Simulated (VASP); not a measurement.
Runs of VASP 6.6.1 on Ni5C2. The cell holds a slab with vacuum, 7 atoms: a = 2.492 Å, b = 2.492 Å, c = 23.256 Å, α = 90.00°, β = 90.00°, γ = 120.00°. The cell was built by a generator and needn't be a form met in nature.

```csv
level,gap on the mesh (eV),moment (μB),largest force (eV/Å)
vdW-DF,none,2.94,0.23
vdW-DF2,none,2.71,(a)
optB88-vdW,none,2.86,0.23
optB86b-vdW,none,(b),0.32
rev-vdW-DF2,none,(c),0.31
```

Alike in all rows: task single point; potentials or basis VASP PAW PBE potentials, release 64 (Ni, C); spin collinear, ferromagnetic start; cell as given; k mesh 12 × 12 × 1; cutoff (eV) 520; smearing fermi-dirac 0.05 eV.

**Question.** Fill in the values left out.

**Answer.** (a) 0.46; (b) 3.02; (c) 2.99.

Caveats: the PAW data sets were made with another functional, which shifts forces and pressure a little.

A gap of «none» marks a metal or a gap under the smearing width.

Cost: 5 timed runs behind this (inputs of 7 atoms) took 13 to 26 min of wall time each (median 15 min), on one MPI rank of Intel Xeon Platinum 8488C (Sapphire Rapids). The hosts were shared with other jobs, which can slow a run.
